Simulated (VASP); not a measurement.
Here is the system:

```
Ba2HfO4
1.0
   -2.08030     2.08030     6.77790
    2.08030    -2.08030     6.77790
    2.08030     2.08030    -6.77790
Ba Hf O
2 1 4
Cartesian
  0.00000   0.00000   4.77923
  0.00000   0.00000   8.77656
  0.00000   0.00000   0.00000
  0.00000   2.08030   0.00000
  2.08030   0.00000   0.00000
  0.00000   0.00000   2.09586
  0.00000   0.00000  11.45993
```

All values below come from PBEsol GGA, VASP's PBE PAW potentials (set 64) (plane waves; VASP 6.6.1). Settings: 400 eV cut-off, 6×6×6 Γ-centred mesh, Gaussian smearing of 0.010 eV, potentials Ba_sv Hf_pv O.

At this cut-off the stress carries a Pulay error, which pulls relaxed volumes low.

Q: Which forces act on the atoms, in eV/Å?

A: 
```json
[
 {"atom": "Ba1", "Fx": "0.000", "Fy": "0.000", "Fz": "0.098"},
 {"atom": "Ba2", "Fx": "0.000", "Fy": "0.000", "Fz": "-0.098"},
 {"atom": "Hf3", "Fx": "0.000", "Fy": "0.000", "Fz": "0.000"},
 {"atom": "O4", "Fx": "0.000", "Fy": "0.000", "Fz": "0.000"},
 {"atom": "O5", "Fx": "0.000", "Fy": "0.000", "Fz": "0.000"},
 {"atom": "O6", "Fx": "0.000", "Fy": "0.000", "Fz": "0.052"},
 {"atom": "O7", "Fx": "0.000", "Fy": "0.000", "Fz": "-0.052"}
]
```

Q: Give the stress tensor in GPa (positive for a compressed cell).

A: 
```
-5.30   0.00   0.00
 0.00  -5.30   0.00
 0.00   0.00  -5.50
```
The pressure is its mean diagonal, -5.36 GPa.

The structure comes from a computed database's Ba2HfO4 entry; how it stands against other phases isn't given here. The cell was not relaxed at this level.
